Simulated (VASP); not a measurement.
CdI2 (1T layered) relaxed at rising pressure, in one space group throughout; other phases were not tried. The pressures are those reached. All values below come from PBE GGA, VASP's PBE PAW potentials (set 64) (plane waves; VASP).

Without a dispersion term in the relaxation, distances and binding between the weakly bound layers, chains or molecules are unreliable, and so is what depends on them.

```json
[
 {"P (GPa)": "0.04", "V (Å³/atom)": "41.845", "k-mesh": "6×6×3"},
 {"P (GPa)": "4.93", "V (Å³/atom)": "31.786", "k-mesh": "7×7×4"},
 {"P (GPa)": "19.98", "V (Å³/atom)": "25.530", "k-mesh": "7×7×4"},
 {"P (GPa)": "29.88", "V (Å³/atom)": "23.462", "k-mesh": "7×7×4"}
]
```

A change of mesh leaves a small step in the series.

### Question
Fit an equation of state and predict the volume at 45.04 GPa.

### Answer
Least squares on the third-order Birch-Murnaghan form, P = (3B0/2)(y⁷ − y⁵)[1 + (3/4)(B′ − 4)(y² − 1)] with y = (V0/V)^(1/3), gives V0 = 41.314 Å³/atom, B0 = 8 GPa and B′ = 7.2, and so 21.553 Å³/atom. The run gave 21.316 Å³/atom, -1.1 % from the fit.

Pressures at which the relaxation failed are left out.

The compound is CdI2 in the 1T layered structure.
